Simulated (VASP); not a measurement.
Level of theory: PBE GGA, VASP's PBE PAW potentials (set 64) (plane waves; VASP 6.6.1).

The input files of a VASP run:

INCAR:
```
SYSTEM  =  Be
PREC  =  Accurate; ENCUT  =  480; LREAL  =  F
LASPH  =  T
EDIFF  =  1E-7; NELM  =  100; ALGO  =  Normal
ISMEAR  =  1; SIGMA  =  0.1
GGA  =  PE
IBRION  =  2; NSW  =  40; ISIF  =  3
EDIFFG  =  -0.01; PSTRESS  =  300
LWAVE  =  F; LCHARG  =  F
```

### KPOINTS
```
K-points
0
gamma
18 18 10
```

**POSCAR**
```
Be
1
    1.0619391697    -1.8393324024     0.0000000000
    1.0619391697     1.8393324024     0.0000000000
    0.0000000000     0.0000000000     3.3791955338
Be
2
Direct
  0.3333330000   0.6666670000   0.2500000000
  0.6666670000   0.3333330000   0.7500000000
```

POTCAR, in this order: Be (PBE.64 set). Program: vasp_std.

What does the run give for the energy per atom (σ→0) and band gap (on the k-mesh)?

The energy per atom (σ→0) comes out as -3.657 eV/atom and the band gap (on the k-mesh) is none (metal, semimetal or under 0.01 eV). The pressure is 30.09 GPa, as set by PSTRESS (in kbar). The energy per atom leaves out the PV term, which F and E0 in the last line of OSZICAR include.

**OSZICAR**
```
...
DAV:   5    -0.741644238770E+01   -0.47428E-07   -0.48042E-07  3336   0.170E-03    0.145E+00
DAV:   6    -0.733974883290E+01    0.76694E-01   -0.13335E-02  2928   0.189E+00    0.902E-01
DAV:   7    -0.731360844472E+01    0.26140E-01   -0.12562E-02  2898   0.187E+00    0.429E-02
DAV:   8    -0.731356903893E+01    0.39406E-04   -0.19094E-05  3684   0.533E-02    0.158E-02
DAV:   9    -0.731356593476E+01    0.31042E-05   -0.40649E-06  3474   0.244E-02    0.958E-04
DAV:  10    -0.731356608650E+01   -0.15174E-06   -0.10001E-08  3324   0.118E-03    0.316E-04
DAV:  11    -0.731356599508E+01    0.91422E-07   -0.26833E-09  1830   0.815E-04
   1 F= -.48417630E+01 E0= -.48416909E+01  d E =-.484176E+01
```

The compound is Be in the hcp structure. It was relaxed first under an external pressure of 30 GPa.
